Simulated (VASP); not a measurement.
# Li5Mg3 (R-3m) in VASP: further runs, part 2 of 2

VASP 6.6.1. Earlier steps stand in the parts before.

### Step 3. Relaxation of cell and atoms, PBEsol

The input, INCAR:

```
PREC = Accurate ; ENCUT = 600
EDIFF = 1E-6 ; ISMEAR = -1
SIGMA = 0.1 ; LREAL = False
LASPH = True ; NELM = 60
ALGO = Normal ; ISIF = 3
LWAVE = False ; LCHARG = False
GGA = PS ; IBRION = 2
NSW = 80 ; EDIFFG = -0.02
```

The input, KPOINTS:

```
Automatic mesh
0
Gamma
  5 5 5
```

The input, POSCAR:

```
Li5Mg3
1.0
    0.0140190146      4.3387314351      4.3387314351
    4.3527504497      0.0000000000      4.3527504497
    4.3527504497      4.3527504497      0.0000000000
Mg Li
3 5
Direct
    0.0000000000      0.0000000000      0.0000000000
    0.0000000000      0.0000000000      0.5000000000
    0.0000000000      0.5000000000      0.5000000000
    0.0000000000      0.5000000000      0.0000000000
    0.5000000000      0.0000000000      0.0000000000
    0.5000000000      0.0000000000      0.5000000000
    0.5000000000      0.5000000000      0.0000000000
    0.5000000000      0.5000000000      0.5000000000
```

Potentials or basis: VASP PAW PBE potentials, release 64 (Mg, Li_sv).

On the command line:

```console
$ cat potpaw_PBE.64/Mg/POTCAR potpaw_PBE.64/Li_sv/POTCAR > POTCAR
$ mpirun -np 1 vasp_std > vasp.out
```

OUTCAR:

```text
PREC = Accurate
   ENCUT = 600
   EDIFF = 1E-6
   ISMEAR = -1
   LREAL = False
   LASPH = True
   NELM = 60
   ISIF = 3
   GGA = PS
   IBRION = 2
   NSW = 80
   EDIFFG = -0.02

 ion  position               nearest neighbor table
   1  0.000  0.000  0.000-   5 3.07   7 3.07   5 3.07   7 3.07   6 3.07   6 3.07   3 3.08   4 3.08
                             2 3.08   2 3.08   3 3.08   4 3.08
   2  0.000  0.000  0.500-   6 3.07   8 3.07   6 3.07   8 3.07   5 3.07   5 3.07   3 3.08   4 3.08
                             1 3.08   1 3.08   4 3.08   3 3.08
   3  0.000  0.500  0.500-   8 3.07   6 3.07   6 3.07   8 3.07   7 3.07   7 3.07   1 3.08   2 3.08
[... 557 lines left out ...]
  external PRESSURE =      -0.6092340 kB  Pullay stress =       0.0000000 kB

 VOLUME and BASIS-vectors are now :
 -----------------------------------------------------------------------------
  energy-cutoff  :      600.00
  volume of cell :      164.14
      direct lattice vectors                 reciprocal lattice vectors
     0.014019015  4.338731435  4.338731435    -0.115427539  0.115427539  0.115427539
     4.352750450  0.000000000  4.352750450     0.115055778 -0.115055778  0.114684018
     4.352750450  4.352750450  0.000000000     0.115055778  0.114684018 -0.115055778

 POSITION                                       TOTAL-FORCE (eV/Angst)
 -----------------------------------------------------------------------------------
      0.00000      0.00000      0.00000        -0.000000      0.000000     -0.000000
      2.17638      2.17638      0.00000        -0.000000      0.000000     -0.000000
      4.35275      2.17638      2.17638        -0.000000      0.000000     -0.000000
      2.17638      0.00000      2.17638         0.000000      0.000000     -0.000000
      0.00701      2.16937      2.16937        -0.000000      0.000000      0.000000
      2.18338      4.34574      2.16937        -0.000000      0.000000     -0.000000
      2.18338      2.16937      4.34574        -0.000000      0.000000     -0.000000
      4.35976      4.34574      4.34574        -0.000000      0.000000     -0.000000
 -----------------------------------------------------------------------------------
    total drift:                                0.000000     -0.000000      0.000000

  FREE ENERGIE OF THE ION-ELECTRON SYSTEM (eV)
  ---------------------------------------------------
  free  energy   TOTEN  =       -15.3091398373 eV

  energy  without entropy=      -15.1722337386  energy(sigma->0) =      -15.24068679

 reached required accuracy - stopping structural energy minimisation
```

CONTCAR:

```text
Li5Mg3
   1.00000000000000
     0.0140190146000000    4.3387314350999997    4.3387314350999997
     4.3527504497000002    0.0000000000000000    4.3527504497000002
     4.3527504497000002    4.3527504497000002    0.0000000000000000
  Mg              Li
     3     5
Direct
     0.0000000000000000    0.0000000000000000    0.0000000000000000
     0.0000000000000000    0.0000000000000000    0.5000000000000000
     0.0000000000000000    0.5000000000000000    0.5000000000000000
     0.0000000000000000    0.5000000000000000    0.0000000000000000
     0.5000000000000000    0.0000000000000000    0.0000000000000000
     0.5000000000000000    0.0000000000000000    0.5000000000000000
     0.5000000000000000    0.5000000000000000    0.0000000000000000
     0.5000000000000000    0.5000000000000000    0.5000000000000000

  0.00000000E+00  0.00000000E+00  0.00000000E+00
  0.00000000E+00  0.00000000E+00  0.00000000E+00
  0.00000000E+00  0.00000000E+00  0.00000000E+00
  0.00000000E+00  0.00000000E+00  0.00000000E+00
  0.00000000E+00  0.00000000E+00  0.00000000E+00
  0.00000000E+00  0.00000000E+00  0.00000000E+00
  0.00000000E+00  0.00000000E+00  0.00000000E+00
  0.00000000E+00  0.00000000E+00  0.00000000E+00
```

Wall time 69 s (1 thread of Intel Xeon Platinum 8259CL at 2.50GHz (Skylake/Cascade Lake), shared host); peak memory 0.36 GiB.

Results:

* Free energy: -15.3091 eV
* Pressure after relaxing: -0.1 GPa
* Band gap on the k mesh: zero (an odd number of electrons leaves a band half filled)

Final structure:
```xyz
8
Lattice="0.0140 4.3387 4.3387 4.3528 0.0000 4.3528 4.3528 4.3528 0.0000" Properties=species:S:1:pos:R:3 pbc="T T T"
Mg    0.0000    0.0000    0.0000
Mg    2.1764    2.1764    0.0000
Mg    4.3527    2.1764    2.1764
Li    2.1764    0.0000    2.1764
Li    0.0070    2.1694    2.1694
Li    2.1834    4.3457    2.1694
Li    2.1834    2.1694    4.3457
Li    4.3598    4.3457    4.3457
```

Caveat: the cutoff is under 1.25 times the usual one of these potentials, so pressure, stress and relaxed cells hold a basis-set (Pulay) error; the relaxation stopped at its first step, so nothing moved; the PAW data sets were made with another functional, which shifts forces and pressure a little.
